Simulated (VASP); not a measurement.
All values below come from LDA (Ceperley-Alder, Perdew-Zunger), VASP's LDA PAW potentials (set 64) (plane waves; VASP).

VASP ran on this input.

### INCAR
```
! general
SYSTEM=Ca
PREC  =Accurate
ENCUT =400
LREAL =F
LASPH =T
ICHARG=11

! electronic loop
EDIFF =1E-7
NELM  =100
ALGO  =Normal

! smearing
ISMEAR=0
SIGMA =0.05

! output
LWAVE =F
LCHARG=F
LORBIT=11
```

**KPOINTS**
```
k-points along high-symmetry lines
15
Line-mode
Reciprocal
  0.000000   0.000000   0.000000 ! GAMMA
  0.500000   0.000000   0.500000 ! X

  0.500000   0.000000   0.500000 ! X
  0.625000   0.250000   0.625000 ! U

  0.375000   0.375000   0.750000 ! K
  0.000000   0.000000   0.000000 ! GAMMA

  0.000000   0.000000   0.000000 ! GAMMA
  0.500000   0.500000   0.500000 ! L

  0.500000   0.500000   0.500000 ! L
  0.500000   0.250000   0.750000 ! W

  0.500000   0.250000   0.750000 ! W
  0.500000   0.000000   0.500000 ! X
```

File POSCAR:
```
Ca
1
   -0.0000000000     2.6672094487     2.6672094487
    2.6672094487    -0.0000000000     2.6672094487
    2.6672094487     2.6672094487    -0.0000000000
Ca
1
Direct
  1.0000000000   1.0000000000   0.0000000000
```

POTCAR, in this order: Ca_sv (LDA.64 set). Program: vasp_std. Read from the step before: CHGCAR.

Output of the run:

OSZICAR:
```
       N       E                     dE             d eps       ncg     rms          rms(c)
DAV:   1     0.536452852351E+02    0.53645E+02   -0.45076E+03  1620   0.834E+02
DAV:   2    -0.136815653048E+01   -0.55013E+02   -0.54742E+02  1680   0.209E+02
DAV:   3    -0.239215982162E+01   -0.10240E+01   -0.10142E+01  2539   0.304E+01
DAV:   4    -0.242823158426E+01   -0.36072E-01   -0.36053E-01  2297   0.412E+00
DAV:   5    -0.242857244423E+01   -0.34086E-03   -0.34074E-03  2582   0.309E-01
DAV:   6    -0.242857818567E+01   -0.57414E-05   -0.57411E-05  2278   0.241E-02
DAV:   7    -0.242857820147E+01   -0.15802E-07   -0.15768E-07  2638   0.177E-03
   1 F= -.24285782E+01 E0= -.24265130E+01  d E =-.413048E-02
```

File OUTCAR:
```
 val. band max:        2.2283611250   @ k =   0.5000   0.3393   0.6607

 cond. band min:       2.2495067561   @ k =   0.5000   0.3214   0.6786



 k-point     1 :       0.0000    0.0000    0.0000
  band No.  band energies     occupation
      1     -39.0954      2.00000
      2     -20.2859      2.00000
      3     -20.2859      2.00000
      4     -20.2859      2.00000
      5      -1.9861      2.00000
      6       4.5738      0.00000
      7       4.5738      0.00000
      8       4.5738      0.00000
      9       5.7835      0.00000

 k-point     2 :       0.0357    0.0000    0.0357
  band No.  band energies     occupation
      1     -39.0950      2.00000
      2     -20.2886      2.00000
      3     -20.2869      2.00000
      4     -20.2869      2.00000
      5      -1.9538      2.00000
      6       4.5391      0.00000
      7       4.5873      0.00000
      8       4.5873      0.00000
      9       5.7573      0.00000

 k-point     3 :       0.0714    0.0000    0.0714
  band No.  band energies     occupation
      1     -39.0938      2.00000
      2     -20.2965      2.00000
      3     -20.2897      2.00000
      4     -20.2897      2.00000
      5      -1.8578      2.00000
      6       4.4395      0.00000
      7       4.6278      0.00000
      8       4.6278      0.00000
      9       5.6694      0.00000

 k-point     4 :       0.1071    0.0000    0.1071
  band No.  band energies     occupation
      1     -39.0919      2.00000
      2     -20.3090      2.00000
      3     -20.2943      2.00000
      4     -20.2943      2.00000
      5      -1.6997      2.00000
      6       4.2869      0.00000
      7       4.6958      0.00000
      8       4.6958      0.00000
      9       5.4943      0.00000

 k-point     5 :       0.1429    0.0000    0.1429
  band No.  band energies     occupation
      1     -39.0894      2.00000
      2     -20.3256      2.00000
      3     -20.3004      2.00000
      4     -20.3004      2.00000
...
```

The density is held fixed in this step, so its total energy and stress have no physical meaning. Ca is a metal here: the printed band edges are only the highest filled and lowest empty levels at the sampled k-points, and the small gap between them isn't real.

The compound is Ca in the fcc structure. It was relaxed first, which changed the volume by -13 %.
